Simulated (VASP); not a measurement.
Method: r2SCAN meta-GGA, VASP's PBE PAW potentials (set 64) (plane waves; VASP).

Input for VASP

File POSCAR:
```
GaP
1
    0.0000000000     2.7250000000     2.7250000000
    2.7250000000     0.0000000000     2.7250000000
    2.7250000000     2.7250000000     0.0000000000
Ga P
1 1
Direct
  0.0000000000   0.0000000000   0.0000000000
  0.2500000000   0.2500000000   0.2500000000
```

### KPOINTS
```
Automatic mesh
0
Gamma
8 8 8
0 0 0
```

**INCAR**
```
! general
SYSTEM  = GaP
PREC    = Accurate
ENCUT   = 520
LREAL   = .False.
LASPH   = .True.   ! aspherical one-centre terms

! electronic loop
EDIFF   = 1E-6   ! SCF stop (eV)
NELM    = 100
ALGO    = Normal
LMAXMIX = 4   ! l cut-off of mixed one-centre charges
LMIXTAU = .True.

! smearing
ISMEAR  = 0   ! Gaussian
SIGMA   = 0.05

! functional
METAGGA = R2SCAN

! ions
IBRION  = 2
NSW     = 60   ! most ionic steps
ISIF    = 3
EDIFFG  = -0.01   ! ionic stop

! output
LWAVE   = .False.
LCHARG  = .False.
```

POTCAR, in this order: Ga_d P (PBE.64 set). Program: vasp_std.

The run wrote:

**OUTCAR**
```
 ion  position               nearest neighbor table
   1  0.000  0.000  0.000-   2 2.36   2 2.36   2 2.36   2 2.36
   2  0.250  0.250  0.250-   1 2.36   1 2.36   1 2.36   1 2.36
  LATTYP: Found a face centered cubic cell.
 ALAT       =     5.4500000000
 Subroutine PRICEL returns:
 Original cell was already a primitive cell.
 Subroutine GETGRP returns: Found 24 space group operations
The static configuration has the point symmetry T_d .
The dynamic configuration has the point symmetry T_d .
 Subroutine INISYM returns: Found 24 space group operations
 Subroutine IBZKPT returns following result:
 Found     29 irreducible k-points:

 Following reciprocal coordinates:
            Coordinates               Weight
  0.000000  0.000000  0.000000      1.000000
  0.125000  0.000000  0.000000      8.000000
  0.250000  0.000000  0.000000      8.000000
  0.375000  0.000000  0.000000      8.000000
  0.500000  0.000000  0.000000      4.000000
  0.125000  0.125000  0.000000      6.000000
  0.250000  0.125000  0.000000     24.000000
  0.375000  0.125000  0.000000     24.000000
  0.500000  0.125000  0.000000     24.000000
...
```

File OSZICAR:
```
       N       E                     dE             d eps       ncg     rms          rms(c)
DAV:   1     0.679313250831E+02    0.67931E+02   -0.96089E+03   762   0.202E+03
DAV:   2    -0.170807220396E+02   -0.85012E+02   -0.81933E+02   819   0.351E+02
DAV:   3    -0.236089423303E+02   -0.65282E+01   -0.64980E+01   924   0.787E+01
DAV:   4    -0.237376063767E+02   -0.12866E+00   -0.12859E+00   911   0.119E+01
DAV:   5    -0.237406755405E+02   -0.30692E-02   -0.30690E-02   949   0.152E+00    0.483E+00
DAV:   6    -0.214283593823E+02    0.23123E+01   -0.69004E-01   950   0.191E+01    0.315E+00
DAV:   7    -0.215964696701E+02   -0.16811E+00   -0.45149E-01   919   0.784E+00    0.154E+00
DAV:   8    -0.214400514316E+02    0.15642E+00   -0.11692E-01   759   0.480E+00    0.103E+00
DAV:   9    -0.214468576238E+02   -0.68062E-02   -0.20012E-01   769   0.488E+00    0.262E-01
DAV:  10    -0.214583329455E+02   -0.11475E-01   -0.15183E-01   764   0.410E+00    0.127E-01
DAV:  11    -0.214626800863E+02   -0.43471E-02   -0.52292E-03   929   0.629E-01    0.502E-02
DAV:  12    -0.214621090501E+02    0.57104E-03   -0.54103E-04   859   0.209E-01    0.643E-02
DAV:  13    -0.214630698041E+02   -0.96075E-03   -0.71233E-04   784   0.314E-01    0.256E-02
DAV:  14    -0.214630826999E+02   -0.12896E-04   -0.24229E-05   949   0.486E-02    0.299E-02
DAV:  15    -0.214630800901E+02    0.26098E-05   -0.10223E-05   794   0.402E-02    0.236E-02
DAV:  16    -0.214630904570E+02   -0.10367E-04   -0.39936E-06   764   0.241E-02    0.280E-03
DAV:  17    -0.214630899014E+02    0.55553E-06   -0.68520E-07   582   0.830E-03
   1 F= -.21463090E+02 E0= -.21463090E+02  d E =-.214631E+02
```

OUTCAR:
```
------------------------ aborting loop because EDIFF is reached ----------------------------------------
  FORCE on cell =-STRESS in cart. coord.  units (eV):
  Direction    XX          YY          ZZ          XY          YZ          ZX
  --------------------------------------------------------------------------------------
  Total        0.0066117      0.0066117      0.0066117      0.0000000      0.0000000     -0.0000000
  in kB        0.2617564      0.2617564      0.2617564      0.0000000      0.0000000     -0.0000000
  external PRESSURE =       0.2617564 kB  Pullay stress =       0.0000000 kB
  volume of cell :       40.47
      direct lattice vectors                 reciprocal lattice vectors
     0.000000000  2.725000000  2.725000000    -0.183486239  0.183486239  0.183486239
     2.725000000  0.000000000  2.725000000     0.183486239 -0.183486239  0.183486239
     2.725000000  2.725000000  0.000000000     0.183486239  0.183486239 -0.183486239
  FREE ENERGIE OF THE ION-ELECTRON SYSTEM (eV)
  ---------------------------------------------------
  free  energy   TOTEN  =       -21.4630899014 eV

  energy  without entropy=      -21.4630899014  energy(sigma->0) =      -21.46308990

 reached required accuracy - stopping structural energy minimisation
```
(Selected blocks of OUTCAR.)

### OUTCAR
```
 val. band max:        4.4649315467   @ k =   0.0000   0.0000   0.0000

 cond. band min:       6.3668415183   @ k =   0.3750   0.3750   0.0000


 Fermi energy:         4.7240425902

 k-point     1 :       0.0000    0.0000    0.0000
  band No.  band energies     occupation
      1     -10.5247      2.00000
      2     -10.5247      2.00000
      3     -10.5247      2.00000
      4     -10.4109      2.00000
      5     -10.4109      2.00000
      6      -8.5586      2.00000
      7       4.4649      2.00000
      8       4.4649      2.00000
      9       4.4649      2.00000
     10       6.8116      0.00000
     11       8.6559      0.00000
     12       8.6560      0.00000
     13       8.6560      0.00000

 k-point     2 :       0.1250    0.0000    0.0000
  band No.  band energies     occupation
      1     -10.5410      2.00000
      2     -10.5196      2.00000
      3     -10.5196      2.00000
      4     -10.4109      2.00000
      5     -10.4109      2.00000
      6      -8.3450      2.00000
      7       2.8398      2.00000
      8       4.2265      2.00000
      9       4.2265      2.00000
     10       7.3510      0.00000
     11       9.0224      0.00000
     12       9.0225      0.00000
     13       9.3293      0.00000

 k-point     3 :       0.2500    0.0000    0.0000
  band No.  band energies     occupation
      1     -10.5757      2.00000
      2     -10.5087      2.00000
      3     -10.5087      2.00000
      4     -10.4095      2.00000
      5     -10.4095      2.00000
      6      -7.7423      2.00000
      7       0.4985      2.00000
      8       3.7744      2.00000
      9       3.7744      2.00000
     10       7.0082      0.00000
     11       9.5537      0.00000
     12       9.5538      0.00000
     13      11.3514      0.00000

 k-point     4 :       0.3750    0.0000    0.0000
  band No.  band energies     occupation
      1     -10.6060      2.00000
      2     -10.5001      2.00000
      3     -10.5000      2.00000
...
```

The compound is GaP in the zinc blende structure. The relaxation of cell and ions met its stopping criterion at the first step, so the cell stayed at its starting lattice constant of 5.45 Å.
